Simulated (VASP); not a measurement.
These are LDA (Ceperley-Alder, Perdew-Zunger), VASP's LDA PAW potentials (set 64) (plane waves; VASP) values and carry that method's errors.

A VASP calculation is set up with these files.

INCAR:
```
ALGO=Normal
EDIFF=1E-8
ENCUT=400
ISMEAR=0
LASPH=.True.
LCHARG=.False.
LEPSILON=.True.
LREAL=.False.
LWAVE=.False.
NELM=100
PREC=Accurate
SIGMA=0.01
SYSTEM=K2S
```

POSCAR:
```
K2S
5.0943950
  0.0000000000   0.7071068024   0.7071068024
  0.7071068024   0.0000000000   0.7071068024
  0.7071068024   0.7071068024   0.0000000000
K S
2 1
Cart
  0.3535534012   0.3535534012   0.3535534012
  1.0606602036   1.0606602036   1.0606602036
  0.0000000000   0.0000000000   0.0000000000
```

### KPOINTS
```
Automatic mesh
0
Gamma
5 5 5
0 0 0
```

POTCAR, in this order: K_sv S (LDA.64 set). Program: vasp_std.

What VASP printed:

### OUTCAR
```
 ion  position               nearest neighbor table
   1  0.250  0.250  0.250-   3 3.12   3 3.12   3 3.12   3 3.12   2 3.60   2 3.60   2 3.60   2 3.60
                             2 3.60   2 3.60
   2  0.750  0.750  0.750-   3 3.12   3 3.12   3 3.12   3 3.12   1 3.60   1 3.60   1 3.60   1 3.60
                             1 3.60   1 3.60
   3  0.000  0.000  0.000-   2 3.12   2 3.12   2 3.12   1 3.12   2 3.12   1 3.12   1 3.12   1 3.12
  LATTYP: Found a face centered cubic cell.
 ALAT       =     7.2045627174
 Subroutine PRICEL returns:
 Original cell was already a primitive cell.
 Subroutine GETGRP returns: Found 48 space group operations
The static configuration has the point symmetry O_h .
The dynamic configuration has the point symmetry O_h .
 Subroutine INISYM returns: Found 48 space group operations
 Subroutine IBZKPT returns following result:
 Found     10 irreducible k-points:

 Following reciprocal coordinates:
            Coordinates               Weight
  0.000000  0.000000  0.000000      1.000000
  0.200000  0.000000  0.000000      8.000000
  0.400000  0.000000  0.000000      8.000000
  0.200000  0.200000  0.000000      6.000000
  0.400000  0.200000  0.000000     24.000000
 -0.400000  0.200000  0.000000     24.000000
 -0.200000  0.200000  0.000000     12.000000
  0.400000  0.400000  0.000000      6.000000
 -0.400000  0.400000  0.000000     12.000000
 -0.400000  0.400000  0.200000     24.000000
 Subroutine IBZKPT_HF returns following result:
   k-points           NKPTS =     10   k-points in BZ     NKDIM =     10   number of bands    NBANDS=     16
   number of dos      NEDOS =    301   number of ions     NIONS =      3
   total plane-waves  NPLWV =  46656
   dimension x,y,z NGX =    36 NGY =   36 NGZ =   36
   dimension x,y,z NGXF=    72 NGYF=   72 NGZF=   72
   ions per type =               2   1
   PREC   = accura    normal or accurate (medium, high low for compatibility)
   ISTART =      0    job   : 0-new  1-cont  2-samecut
   ICHARG =      2    charge: 1-file 2-atom 10-const
   ISPIN  =      1    spin polarized calculation?
   LNONCOLLINEAR =      F non collinear calculations
   LSORBIT =      F    spin-orbit coupling
   INIWAV =      1    electr: 0-lowe 1-rand  2-diag
   ENCUT  =  400.0 eV  29.40 Ry    5.42 a.u.   8.31  8.31  8.31*2*pi/ulx,y,z
   NELM   =    100;   NELMIN=  2; NELMDL= -5     # of ELM steps
   EDIFF  = 0.1E-07   stopping-criterion for ELM
   LREAL  =      F    real-space projection
   NLSPLINE    = F    spline interpolate recip. space projectors
   LMAXMIX     =    2 max onsite mixed and CHGCAR
   VOSKOWN=      0    Vosko Wilk Nusair interpolation
   EDIFFG = 0.1E-06   stopping-criterion for IOM
   NSW    =      0    number of steps for IOM
   NBLOCK =      1;   KBLOCK =      1    inner block; outer block
   IBRION =     -1    ionic relax: 0-MD 1-quasi-New 2-CG
   NFREE  =      0    steps in history (QN), initial steepest desc. (CG)
   ISIF   =      2    stress and relaxation
   ISYM   =      2    0-nonsym 1-usesym 2-fastsym
   TEIN   =    0.0    initial temperature
   TEBEG  =    0.0;   TEEND  =   0.0 temperature during run
   SMASS  =  -3.00    Nose mass-parameter (am)
   PSTRESS=    0.0 pullay stress
   NELECT =      24.0000    total number of electrons
   EFERMI =   0.00;   METHOD = LEGACY
   ISMEAR =     0;   SIGMA  =   0.01  broadening in eV -4-tet -1-fermi 0-gaus
   IALGO  =     38    algorithm
   LDIAG  =      T    sub-space diagonalisation (order eigenvalues)
   IMIX   =      4    mixing-type and parameters
     AMIX     =   0.40;   BMIX     =  1.00
     AMIX_MAG =   1.60;   BMIX_MAG =  1.00
     AMIN     =   0.10
   GGA     = CA    functional components
   VOSKOWN =     0    Vosko Wilk Nusair interpolation
   LHFCALC =     F    Hartree Fock is set to
   LHFONE  =     F    Hartree Fock one center treatment
   AEXX    =    0.0000 exact exchange contribution
...
```

File OUTCAR:
```


 HEAD OF MICROSCOPIC STATIC DIELECTRIC TENSOR (INDEPENDENT PARTICLE, excluding Hartree and local field effects)
 ------------------------------------------------------
           3.782719     0.000000    -0.000000
           0.000000     3.782719    -0.000000
           0.000000     0.000000     3.782719
 ------------------------------------------------------

 MACROSCOPIC STATIC DIELECTRIC TENSOR (including local field effects in DFT)
 ------------------------------------------------------
           3.245467     0.000000     0.000000
          -0.000000     3.245467     0.000000
          -0.000000    -0.000000     3.245467
 ------------------------------------------------------

 PIEZOELECTRIC TENSOR (including local field effects)  for field in x, y, z        (e  Angst)
          XX          YY          ZZ          XY          YZ          ZX
  --------------------------------------------------------------------------------
  x     0.00000     0.00000     0.00000     0.00000     0.00000     0.00000
  y     0.00000     0.00000     0.00000     0.00000     0.00000     0.00000
  z     0.00000     0.00000     0.00000     0.00000     0.00000     0.00000

 PIEZOELECTRIC TENSOR (including local field effects)  for field in x, y, z        (C/m^2)
          XX          YY          ZZ          XY          YZ          ZX
  --------------------------------------------------------------------------------
  x     0.00000     0.00000     0.00000     0.00000     0.00000     0.00000
  y     0.00000     0.00000     0.00000     0.00000     0.00000     0.00000
  z     0.00000     0.00000     0.00000     0.00000     0.00000     0.00000

 BORN EFFECTIVE CHARGES (including local field effects) (in |e|, cummulative output)
 ---------------------------------------------------------------------------------
 ion    1
    1     0.95087     0.00000     0.00000
    2     0.00000     0.95087     0.00000
    3     0.00000     0.00000     0.95087
 ion    2
    1     0.95087     0.00000     0.00000
    2     0.00000     0.95087     0.00000
    3     0.00000     0.00000     0.95087
 ion    3
    1    -1.90174     0.00000    -0.00000
    2     0.00000    -1.90174     0.00000
    3     0.00000     0.00000    -1.90174
```
(Selected blocks of OUTCAR.)

The dielectric response may not be converged in the k-mesh; for small gaps it tends to come out too large.

The compound is K2S in the antifluorite structure. It was relaxed first, which changed the volume by -8 %.
